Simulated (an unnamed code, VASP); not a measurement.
## PtSe2 in two plane-wave programs

Wanted: the spread between two codes on one cell, functional and k mesh. The cell is taken from a series of runs on this material, whose earlier steps may have relaxed, scaled, displaced or heated it; both programs get it as it stands.

Program: the unnamed code. Level of theory: plane waves, with VASP 6.6.1 beside it; PBE. Results are calculated unless marked as measured.

### Step 1. The starting structure

The cell holds 3 atoms: 1 Pt and 2 Se. Cell: a = 3.936 Å, b = 3.796 Å, c = 29.927 Å, α = 90.0°, β = 90.0°, γ = 121.2°. Vacuum lies along c.

As a file:

```
Pt Se
1.0
     3.93556    0.00000    0.00000
    -1.96778    3.24600    0.00000
     0.00000    0.00000   29.92720
Pt Se
1 2
Cartesian
  0.0000 0.0000 10.0000
  0.0000 2.1922 11.2586
  1.9678 1.0538 8.7414
```

### Step 2. VASP: zone-centre phonons, PBE, pair 1

Second derivatives magnify differences that forces hide, and they need a tight electronic threshold.

Lines of VASP's logs that name or quote its potential files are left out.

Input file INCAR:

```
SYSTEM = PtSe2
PREC = Accurate
ENCUT = 500
EDIFF = 1E-08
NELM = 120
ISMEAR = 0
SIGMA = 0.01
LREAL = .FALSE.
ALGO = Normal
GGA = PE
NBANDS = 17
LASPH = .TRUE.
LORBIT = 11
LWAVE = .FALSE.
LCHARG = .FALSE.
ISIF = 2
IBRION = 8
GGA_COMPAT = .FALSE.
EFERMI = MIDGAP
NELMDL = -8
KPAR = 2
```

Input file POSCAR:

```
PtSe2
1.0
    3.9355632512      0.0000000000      0.0000000000
   -1.9677816256      3.2459978606      0.0000000000
    0.0000000000      0.0000000000     29.9272000000
Pt Se
1 2
Direct
    0.0000000000      0.0000000000      0.3341441899
    0.3376791971      0.6753583942      0.3761997475
    0.6623208029      0.3246416058      0.2920886323
```

Input file KPOINTS:

```
Automatic mesh
0
Gamma
9 9 1
0 0 0
```

Potentials, in the order of the species: Pt and Se (PBE family, release 64).

The run is started by

```
$ mpirun -np 2 vasp_std
```

Numbers of over 12 decimals in the logs are rounded to 6 here.

Output:

```text
[banner, memory and clock lines left out]
running    2 mpi-ranks, on    1 nodes
 distrk:  each k-point on    1 cores,    2 groups
 distr:  one band on    1 cores,    1 groups

 POSCAR found type information on POSCAR PtSe
 POSCAR found :  2 types and       3 ions
 LDA part: xc-table for (Slater+PW92), standard interpolation
 POSCAR, INCAR and KPOINTS ok, starting setup
 FFT: planning ... GRIDC
 FFT: planning ... GRID_SOFT
 FFT: planning ... GRID
 WAVECAR not read
 entering main loop
       N       E                     dE             d eps       ncg     rms          rms(c)
DAV:   1     0.170756190765E+03    0.17076E+03   -0.64465E+03   850   0.862E+02
DAV:   2     0.524812795344E+01   -0.16551E+03   -0.15751E+03  1459   0.153E+02
DAV:   3    -0.147477147243E+02   -0.19996E+02   -0.19625E+02  1096   0.678E+01
DAV:   4    -0.150771487422E+02   -0.32943E+00   -0.32847E+00  1085   0.102E+01
DAV:   5    -0.150829338441E+02   -0.57851E-02   -0.57795E-02  1238   0.129E+00
DAV:   6    -0.150830844147E+02   -0.15057E-03   -0.15049E-03  1195   0.188E-01
DAV:   7    -0.150830914262E+02   -0.70115E-05   -0.70107E-05  1332   0.341E-02
DAV:   8    -0.150830915390E+02   -0.11283E-06   -0.11276E-06  1194   0.302E-03    0.112E+01
DAV:   9    -0.144796875519E+02    0.60340E+00   -0.53395E+00   994   0.208E+01    0.663E+00
DAV:  10    -0.142732206471E+02    0.20647E+00   -0.14815E+00   953   0.116E+01    0.300E+00
DAV:  11    -0.142341304562E+02    0.39090E-01   -0.10506E-01  1113   0.283E+00    0.735E-01
DAV:  12    -0.142290318261E+02    0.50986E-02   -0.25130E-02  1215   0.136E+00    0.199E-01
DAV:  13    -0.142292191167E+02   -0.18729E-03   -0.17416E-03  1140   0.274E-01    0.143E-01
DAV:  14    -0.142293801678E+02   -0.16105E-03   -0.22865E-04  1126   0.140E-01    0.726E-02
[...]
DAV:  23    -0.142294406237E+02   -0.12435E-05   -0.19313E-08   909   0.616E-04    0.235E-04
DAV:  24    -0.142294420395E+02   -0.14158E-05   -0.22723E-08   890   0.440E-04    0.278E-04
DAV:  25    -0.142294425303E+02   -0.49078E-06   -0.11560E-08   911   0.314E-04    0.699E-05
DAV:  26    -0.142294428117E+02   -0.28142E-06   -0.16023E-09   910   0.140E-04    0.486E-05
DAV:  27    -0.142294429007E+02   -0.89007E-07    0.47088E-10   922   0.728E-05    0.563E-05
DAV:  28    -0.142294430134E+02   -0.11268E-06   -0.58354E-10   786   0.902E-05    0.469E-05
DAV:  29    -0.142294430249E+02   -0.11486E-07    0.81882E-10   918   0.372E-05    0.236E-05
DAV:  30    -0.142294430331E+02   -0.82198E-08    0.83901E-10   739   0.264E-05
   1 F= -.14229443E+02 E0= -.14229443E+02  d E =0.000000E+00
 Linear response reoptimize wavefunctions to high precision
DAV:   1    -0.142294430355E+02   -0.23515E-08    0.87616E-10   886   0.110E-05
DAV:   2    -0.142294430354E+02    0.67303E-10    0.87822E-10   919   0.229E-06
 Linear response DOF=           6
 Linear response progress:
  Degree of freedom:   1/  6
       N       E                     dE             d eps       ncg     rms          rms(c)
RMM:   1    -0.254335001924E+00   -0.25434E+00   -0.25535E-01  1548   0.330E+00
RMM:   2    -0.247589875314E+00    0.67451E-02   -0.75993E-03  1312   0.517E-01    0.205E-01
RMM:   3    -0.247428174028E+00    0.16170E-03   -0.42636E-04  1281   0.124E-01    0.125E-01
RMM:   4    -0.247932570735E+00   -0.50440E-03   -0.67505E-04  1341   0.144E-01    0.214E-02
RMM:   5    -0.247911160746E+00    0.21410E-04   -0.38172E-05  1354   0.380E-02    0.983E-03
RMM:   6    -0.247911725401E+00   -0.56465E-06   -0.11203E-05  1404   0.179E-02    0.186E-03
RMM:   7    -0.247899812105E+00    0.11913E-04   -0.14174E-06  1434   0.666E-03    0.114E-03
RMM:   8    -0.247891841089E+00    0.79710E-05   -0.11916E-07  1423   0.196E-03    0.219E-04
RMM:   9    -0.247889670122E+00    0.21710E-05   -0.12762E-08  1520   0.681E-04    0.188E-04
RMM:  10    -0.247890274489E+00   -0.60437E-06   -0.16108E-10  1465   0.464E-04    0.392E-05
RMM:  11    -0.247890575181E+00   -0.30069E-06    0.35100E-08  1503   0.105E-04    0.155E-05
RMM:  12    -0.247890725223E+00   -0.15004E-06    0.30836E-08  1519   0.378E-05    0.205E-06
RMM:  13    -0.247890723559E+00    0.16644E-08   -0.17955E-08  1566   0.122E-05    0.232E-06
 first order change of Fermi-energy   0.11942E-02
 force on displaced ion       1 direction 1 : -11.958   0.000   0.000
 Linear response progress:
  Degree of freedom:   2/  6
       N       E                     dE             d eps       ncg     rms          rms(c)
RMM:   1    -0.253974533070E+00   -0.25397E+00   -0.25595E-01  1564   0.331E+00
RMM:   2    -0.247345173739E+00    0.66294E-02   -0.76354E-03  1312   0.522E-01    0.206E-01
RMM:   3    -0.247197666535E+00    0.14751E-03   -0.45124E-04  1295   0.128E-01    0.125E-01
RMM:   4    -0.247749247299E+00   -0.55158E-03   -0.73094E-04  1351   0.150E-01    0.231E-02
RMM:   5    -0.247730683985E+00    0.18563E-04   -0.38145E-05  1465   0.378E-02    0.118E-02
RMM:   6    -0.247725109408E+00    0.55746E-05   -0.16366E-05  1476   0.210E-02    0.383E-03
RMM:   7    -0.247726197304E+00   -0.10879E-05   -0.98985E-07  1459   0.577E-03    0.105E-03
RMM:   8    -0.247713575668E+00    0.12622E-04   -0.94443E-08  1491   0.162E-03    0.601E-04
RMM:   9    -0.247706947917E+00    0.66278E-05   -0.42371E-08  1515   0.109E-03    0.103E-04
RMM:  10    -0.247707068755E+00   -0.12084E-06   -0.14401E-08  1539   0.258E-04    0.489E-05
[...]
RMM:   2    -0.283497839144E+00    0.67039E-02   -0.76174E-03  1334   0.555E-01    0.214E-01
RMM:   3    -0.283247817037E+00    0.25002E-03   -0.81763E-04  1409   0.161E-01    0.124E-01
RMM:   4    -0.283680057994E+00   -0.43224E-03   -0.73010E-04  1494   0.147E-01    0.381E-02
RMM:   5    -0.283764761581E+00   -0.84704E-04   -0.57429E-05  1480   0.393E-02    0.178E-02
RMM:   6    -0.283744103270E+00    0.20658E-04   -0.49079E-05  1446   0.353E-02    0.476E-03
RMM:   7    -0.283742273278E+00    0.18300E-05   -0.44503E-06  1479   0.119E-02    0.202E-03
RMM:   8    -0.283713168209E+00    0.29105E-04   -0.21369E-07  1531   0.260E-03    0.404E-04
RMM:   9    -0.283716186064E+00   -0.30179E-05   -0.82602E-09  1531   0.453E-04    0.186E-04
RMM:  10    -0.283715057959E+00    0.11281E-05   -0.35966E-08  1529   0.489E-04    0.945E-05
RMM:  11    -0.283715083286E+00   -0.25327E-07   -0.23075E-08  1524   0.223E-04    0.567E-05
RMM:  12    -0.283715593052E+00   -0.50977E-06   -0.11469E-07  1549   0.197E-04    0.335E-05
RMM:  13    -0.283715846696E+00   -0.25364E-06   -0.10665E-07  1574   0.120E-04    0.237E-05
RMM:  14    -0.283715633796E+00    0.21290E-06   -0.16450E-07  1597   0.115E-04    0.135E-05
RMM:  15    -0.283715551082E+00    0.82713E-07   -0.22436E-07  1622   0.518E-05    0.785E-06
RMM:  16    -0.283715536171E+00    0.14912E-07   -0.18467E-08  1652   0.559E-05    0.414E-06
RMM:  17    -0.283715571521E+00   -0.35351E-07   -0.36531E-08  1633   0.280E-05    0.334E-06
RMM:  18    -0.283715581017E+00   -0.94958E-08    0.45953E-08  1628   0.186E-05    0.986E-07
 first order change of Fermi-energy  -0.53021E-04
 force on displaced ion       1 direction 3 :   0.000  -0.611 -15.231
 Linear response progress:
  Degree of freedom:   4/  6
       N       E                     dE             d eps       ncg     rms          rms(c)
RMM:   1    -0.771622366773E-01   -0.77162E-01    0.63595E-02  3340   0.150E+00
RMM:   2    -0.764223703370E-01    0.73987E-03   -0.23439E-03  2208   0.246E-01    0.105E-01
RMM:   3    -0.763932938249E-01    0.29077E-04   -0.12675E-04  2258   0.527E-02    0.598E-02
RMM:   4    -0.764263107183E-01   -0.33017E-04   -0.52152E-05  2373   0.371E-02    0.605E-03
RMM:   5    -0.764146197704E-01    0.11691E-04   -0.27563E-06  2483   0.609E-03    0.208E-03
RMM:   6    -0.764085828220E-01    0.60369E-05    0.31584E-07  2511   0.228E-03    0.428E-04
RMM:   7    -0.764093739094E-01   -0.79109E-06    0.42626E-08  2519   0.628E-04    0.228E-04
RMM:   8    -0.764099953336E-01   -0.62142E-06   -0.53647E-08  2503   0.374E-04    0.683E-05
RMM:   9    -0.764099381718E-01    0.57162E-07   -0.15300E-09  2525   0.102E-04    0.345E-05
RMM:  10    -0.764098957632E-01    0.42409E-07    0.91501E-09  2499   0.769E-05    0.734E-06
RMM:  11    -0.764099123684E-01   -0.16605E-07   -0.21066E-09  2614   0.170E-05    0.432E-06
RMM:  12    -0.764099244928E-01   -0.12124E-07   -0.10881E-08  2508   0.101E-05    0.225E-06
RMM:  13    -0.764099354809E-01   -0.10988E-07   -0.10411E-08  2477   0.972E-06    0.406E-07
RMM:  14    -0.764099352891E-01    0.19183E-09   -0.70655E-09  2191   0.737E-06    0.234E-07
 first order change of Fermi-energy  -0.76502E-03
 force on displaced ion       2 direction 1 :  -6.738   0.001   0.001
 Linear response progress:
  Degree of freedom:   5/  6
       N       E                     dE             d eps       ncg     rms          rms(c)
RMM:   1    -0.763755981012E-01   -0.76376E-01    0.61751E-02  2035   0.150E+00
RMM:   2    -0.756726534653E-01    0.70294E-03   -0.22216E-03  1342   0.242E-01    0.105E-01
RMM:   3    -0.756444624292E-01    0.28191E-04   -0.93301E-05  1386   0.511E-02    0.602E-02
RMM:   4    -0.756735650305E-01   -0.29103E-04   -0.33912E-05  1472   0.361E-02    0.667E-03
RMM:   5    -0.756691836765E-01    0.43814E-05   -0.19739E-06  1540   0.723E-03    0.355E-03
RMM:   6    -0.756631389333E-01    0.60447E-05   -0.30157E-07  1516   0.349E-03    0.100E-03
RMM:   7    -0.756611873049E-01    0.19516E-05   -0.51330E-10  1545   0.117E-03    0.314E-04
RMM:   8    -0.756617261745E-01   -0.53887E-06   -0.60395E-08  1536   0.596E-04    0.107E-04
RMM:   9    -0.756616473891E-01    0.78785E-07    0.16770E-08  1548   0.170E-04    0.468E-05
RMM:  10    -0.756615481618E-01    0.99227E-07    0.43444E-10  1545   0.729E-05    0.245E-05
RMM:  11    -0.756615466695E-01    0.14923E-08    0.69615E-09  1549   0.577E-05    0.622E-06
 first order change of Fermi-energy   0.25337E+00
 force on displaced ion       2 direction 2 :   0.000  -7.616  -0.238
 Linear response progress:
  Degree of freedom:   6/  6
       N       E                     dE             d eps       ncg     rms          rms(c)
RMM:   1    -0.112833774114E+00   -0.11283E+00    0.51925E-02  1971   0.144E+00
RMM:   2    -0.111727251143E+00    0.11065E-02   -0.21123E-03  1367   0.243E-01    0.145E-01
RMM:   3    -0.111535162846E+00    0.19209E-03   -0.16133E-04  1487   0.576E-02    0.905E-02
RMM:   4    -0.111430144735E+00    0.10502E-03   -0.11193E-04  1522   0.571E-02    0.191E-02
RMM:   5    -0.111443981637E+00   -0.13837E-04   -0.16309E-05  1525   0.216E-02    0.788E-03
RMM:   6    -0.111469232814E+00   -0.25251E-04   -0.13682E-06  1503   0.580E-03    0.252E-03
RMM:   7    -0.111477842202E+00   -0.86094E-05   -0.12458E-07  1537   0.228E-03    0.765E-04
RMM:   8    -0.111477383725E+00    0.45848E-06   -0.81173E-08  1535   0.120E-03    0.339E-04
RMM:   9    -0.111479112278E+00   -0.17286E-05    0.16386E-08  1532   0.416E-04    0.237E-04
RMM:  10    -0.111482524503E+00   -0.34122E-05   -0.38405E-08  1509   0.500E-04    0.169E-04
RMM:  11    -0.111485336905E+00   -0.28124E-05   -0.56109E-08  1554   0.472E-04    0.766E-05
RMM:  12    -0.111486293784E+00   -0.95688E-06   -0.21979E-07  1630   0.306E-04    0.375E-05
RMM:  13    -0.111486547855E+00   -0.25407E-06    0.17035E-08  1594   0.178E-04    0.236E-05
RMM:  14    -0.111486601814E+00   -0.53960E-07   -0.36483E-07  1649   0.100E-04    0.117E-05
RMM:  15    -0.111486649110E+00   -0.47296E-07   -0.95606E-08  1646   0.714E-05    0.574E-06
RMM:  16    -0.111486647141E+00    0.19691E-08   -0.11641E-07  1635   0.386E-05    0.361E-06
RMM:  17    -0.111486672503E+00   -0.25362E-07   -0.73404E-08  1617   0.322E-05    0.202E-06
RMM:  18    -0.111486682675E+00   -0.10172E-07   -0.21199E-08  1527   0.167E-05    0.126E-06
RMM:  19    -0.111486686645E+00   -0.39696E-08    0.35780E-09  1500   0.124E-05    0.529E-07
 first order change of Fermi-energy  -0.64427E+00
 force on displaced ion       2 direction 3 :   0.000  -0.235  -9.086
 Linear response finished
```

Parts of OUTCAR (step 2):

```text
ion  position               nearest neighbor table
   1  0.000  0.000  0.334-   2 2.53   3 2.53   2 2.56   3 2.56   3 2.56   2 2.56
   2  0.338  0.675  0.376-   1 2.53   1 2.56   1 2.56
   3  0.662  0.325  0.292-   1 2.53   1 2.56   1 2.56

  LATTYP: Found a base centered orthorhombic cell.
 ALAT       =     3.9355632512
 B/A-ratio  =     1.6495721976
 C/A-ratio  =     7.6042990774

 Subroutine GETGRP returns: Found  4 space group operations
 (whereof  2 operations were pure point group operations)

The static configuration has the point symmetry C_1h.
 The point group associated with its full space group is C_2h.

 Found     25 irreducible k-points:

   k-points           NKPTS =     25   k-points in BZ     NKDIM =     25   number of bands    NBANDS=     17

   dimension x,y,z NGX =    30 NGY =   28 NGZ =  224
   dimension x,y,z NGXF=    60 NGYF=   56 NGZF=  448

   ENCUT  =  500.0 eV  36.75 Ry    6.06 a.u.   7.18  6.92 54.56*2*pi/ulx,y,z

   NELECT =      22.0000    total number of electrons

 k-points in reciprocal lattice and weights: Automatic mesh
   0.00000000  0.00000000  0.00000000       0.012
   0.11111111  0.00000000  0.00000000       0.049
   0.22222222 -0.00000000  0.00000000       0.049
   0.33333333  0.00000000  0.00000000       0.049
   0.44444444 -0.00000000  0.00000000       0.049
   0.00000000  0.11111111  0.00000000       0.025
   0.11111111  0.11111111  0.00000000       0.049
   0.22222222  0.11111111  0.00000000       0.049
   0.33333333  0.11111111  0.00000000       0.049
[...]
0.00000000  0.44444444  0.00000000       0.025
   0.11111111  0.44444444  0.00000000       0.025

 average (electrostatic) potential at core
       1 -78.0073       2 -62.0528       3 -62.0528

  Total       -2.7591884     -0.6920384     -0.0189190      0.0000000     -0.0005831      0.0000000
  in kB      -11.5630053     -2.9001442     -0.0792842      0.0000000     -0.0024438      0.0000000
  external PRESSURE =      -4.8474779 kB  Pullay stress =       0.0000000 kB

  energy-cutoff  :      500.00
  volume of cell :      382.31
      direct lattice vectors                 reciprocal lattice vectors
     3.935563251  0.000000000  0.000000000     0.254093235  0.154035838  0.000000000
    -1.967781626  3.245997861  0.000000000     0.000000000  0.308071676  0.000000000
     0.000000000  0.000000000 29.927200000     0.000000000  0.000000000  0.033414419

 POSITION                                       TOTAL-FORCE (eV/Angst)
 -----------------------------------------------------------------------------------
      0.00000      0.00000     10.00000         0.000000      0.000000      0.000000
      0.00000      2.19221     11.25861         0.000000     -0.000072     -0.002059
      1.96778      1.05379      8.74139        -0.000000      0.000072      0.002059
 -----------------------------------------------------------------------------------
    total drift:                               -0.000001     -0.000001     -0.000014

 Eigenvectors and eigenvalues of the dynamical matrix
 ----------------------------------------------------

   1 f  =    6.573107 THz    41.300047 2PiTHz  219.255236 cm-1    27.184172 meV
             X         Y         Z           dx          dy          dz
      0.000000  0.000000 10.000000    -0.000000   -0.204408   -0.636816
      0.000000  2.192212 11.258605     0.000000    0.160729    0.500507
      1.967782  1.053786  8.741395     0.000000    0.160729    0.500507

   2 f  =    6.110306 THz    38.392186 2PiTHz  203.817876 cm-1    25.270185 meV
             X         Y         Z           dx          dy          dz
      0.000000  0.000000 10.000000    -0.000000   -0.636598    0.204399
      0.000000  2.192212 11.258605     0.000000    0.500646   -0.160734
      1.967782  1.053786  8.741395     0.000000    0.500646   -0.160734

   3 f  =    5.787906 THz    36.366484 2PiTHz  193.063751 cm-1    23.936844 meV
             X         Y         Z           dx          dy          dz
      0.000000  0.000000 10.000000     0.668730    0.000000   -0.000000
      0.000000  2.192212 11.258605    -0.525738   -0.000000   -0.000000
      1.967782  1.053786  8.741395    -0.525738    0.000000    0.000000

   4 f  =    5.719296 THz    35.935396 2PiTHz  190.775174 cm-1    23.653096 meV
             X         Y         Z           dx          dy          dz
      0.000000  0.000000 10.000000    -0.000000   -0.000000   -0.000000
      0.000000  2.192212 11.258605     0.000000   -0.056460   -0.704849
      1.967782  1.053786  8.741395     0.000000    0.056460    0.704849

   5 f  =    5.114393 THz    32.134682 2PiTHz  170.597802 cm-1    21.151422 meV
             X         Y         Z           dx          dy          dz
      0.000000  0.000000 10.000000     0.000000    0.000000   -0.000000
      0.000000  2.192212 11.258605    -0.000000    0.704849   -0.056460
      1.967782  1.053786  8.741395    -0.000000   -0.704849    0.056460

   6 f  =    4.815956 THz    30.259546 2PiTHz  160.643010 cm-1    19.917186 meV
             X         Y         Z           dx          dy          dz
      0.000000  0.000000 10.000000     0.000000    0.000000    0.000000
      0.000000  2.192212 11.258605    -0.707107    0.000000   -0.000000
      1.967782  1.053786  8.741395     0.707107    0.000000    0.000000

   7 f/i=    0.000294 THz     0.001845 2PiTHz    0.009793 cm-1     0.001214 meV
             X         Y         Z           dx          dy          dz
      0.000000  0.000000 10.000000    -0.000000   -0.178622   -0.721646
      0.000000  2.192212 11.258605    -0.000000   -0.113637   -0.459072
      1.967782  1.053786  8.741395    -0.000000   -0.113637   -0.459072

   8 f/i=    0.000964 THz     0.006055 2PiTHz    0.032146 cm-1     0.003986 meV
             X         Y         Z           dx          dy          dz
      0.000000  0.000000 10.000000     0.743505   -0.000000   -0.000000
      0.000000  2.192212 11.258605     0.472864   -0.000000   -0.000000
      1.967782  1.053786  8.741395     0.472864   -0.000000   -0.000000

   9 f/i=    0.002076 THz     0.013043 2PiTHz    0.069241 cm-1     0.008585 meV
             X         Y         Z           dx          dy          dz
      0.000000  0.000000 10.000000     0.000000   -0.721841    0.178644
      0.000000  2.192212 11.258605     0.000000   -0.458919    0.113621
      1.967782  1.053786  8.741395     0.000000   -0.458919    0.113621

 ELASTIC MODULI CONTR FROM IONIC RELAXATION (kBar)
 Direction    XX          YY          ZZ          XY          YZ          ZX
 --------------------------------------------------------------------------------
 XX        -100.7151    -68.1924   -108.9965      0.0000     40.9777     -0.0000
 YY         -68.1924   -135.3446   -118.0696      0.0000    -66.3789     -0.0000
 ZZ        -108.9965   -118.0696   -139.9369      0.0000     -2.3810     -0.0000
 XY           0.0000      0.0000      0.0000    -19.7360      0.0000     42.3369
 YZ          40.9777    -66.3789     -2.3810      0.0000   -116.0230     -0.0000
 ZX          -0.0000     -0.0000     -0.0000     42.3369     -0.0000    -90.8195
 --------------------------------------------------------------------------------
```

[end of part 1 of 2]

[Lines on the potential files, build, host, timing and source positions are cut from VASP's logs without a mark.]

[Logs are printed without paths, hosts, clocks, repeated set-up lines and the standing remarks that a program may print on its own settings, such as how far it seeks lower states.]

[Hosts, paths, dates, database ids (printed as entryN), source tags and the programs' standing remarks are cut or masked in the printed files.]

[VASP runs that did not converge can be left out without a line of their own.]
